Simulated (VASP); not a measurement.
Input:

```yaml
crystal:
  lattice:
    - [1.75667, -3.04265, 0.00000]
    - [1.75667, 3.04265, 0.00000]
    - [0.00000, 0.00000, 5.48442]
  atoms:
    - { symbol: Lu, position: [0.33333, 0.66667, 0.25000] }
    - { symbol: Lu, position: [0.65845, 0.34155, 0.75000] }
```

Level of theory: PBE GGA, VASP's PBE PAW potentials (set 64) (plane waves; VASP 6.6.1). Numerical set-up: 480 eV cut-off, 12×12×6 Γ-centred mesh, first-order Methfessel-Paxton smearing of 0.10 eV, potentials Lu_3.

Q: Which forces act on the atoms, in eV/Å?

A: 
```json
[
 {"atom": "Lu1", "Fx": "0.000", "Fy": "0.087", "Fz": "0.000"},
 {"atom": "Lu2", "Fx": "0.000", "Fy": "-0.087", "Fz": "0.000"}
]
```

Q: Give the stress tensor in GPa (positive for a compressed cell).

A: 
```
-0.07   0.00   0.00
 0.00   0.31   0.00
 0.00   0.00  -0.05
```
The pressure is its mean diagonal, 0.06 GPa.

The compound is Lu in the hcp structure. This cell was strained or had an atom moved on purpose.
